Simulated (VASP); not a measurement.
The cell holds one Pt3Ti (L1_2) (100) slab, with vacuum along c, ions free to move until forces fall under 0.03 eV/Å, no reconstruction beyond this cell, dipole correction on.

Here is the system:

```xyz
16
Lattice="3.9464 0.0000 0.0000 0.0000 3.9464 0.0000 0.0000 0.0000 30.8864" Properties=species:S:1:pos:R:3 pbc="T T T"
Ti     0.0000     0.0000     8.5539
Ti     0.0000     3.9464    12.5033
Ti     0.0000     0.0000    16.4969
Ti     3.9464     3.9464    20.5356
Pt     1.9732     1.9732     8.5643
Pt     3.9464     1.9732    10.4949
Pt     1.9732     0.0000    10.4949
Pt     1.9732     1.9732    12.4805
Pt     3.9464     1.9732    14.4465
Pt     1.9732     0.0000    14.4465
Pt     1.9732     1.9732    16.4210
Pt     0.0000     1.9732    18.3831
Pt     1.9732     0.0000    18.3831
Pt     1.9732     1.9732    20.3595
Pt     0.0000     1.9732    22.2635
Pt     1.9732     0.0000    22.2635
```

All values below come from PBE GGA, VASP's PBE PAW potentials (set 64) (plane waves; VASP 6.6.1). Numerical set-up: 400 eV cut-off, 7×7×1 Γ-centred mesh, first-order Methfessel-Paxton smearing of 0.10 eV, potentials Ti_sv Pt.

Slab and bulk use different k-meshes, so the surface energy is good to a few per cent at best. Unless said otherwise, spin-orbit coupling is left out, though it shifts the bands of the heavy elements here.

Problem. Predict its surface energy (mean of the two faces), work function, band gap (on the k-mesh).

Solution. 
```json
{
 "surface energy (mean of the two faces)": "2.11 J/m²",
 "work_function": "5.01 eV at the top face and 4.80 eV at the bottom face",
 "band gap (on the k-mesh)": "none (metal, semimetal or under 0.01 eV)"
}
```

The cell is a thin slab with vacuum, built from Pt3Ti (L1_2): (100) face.
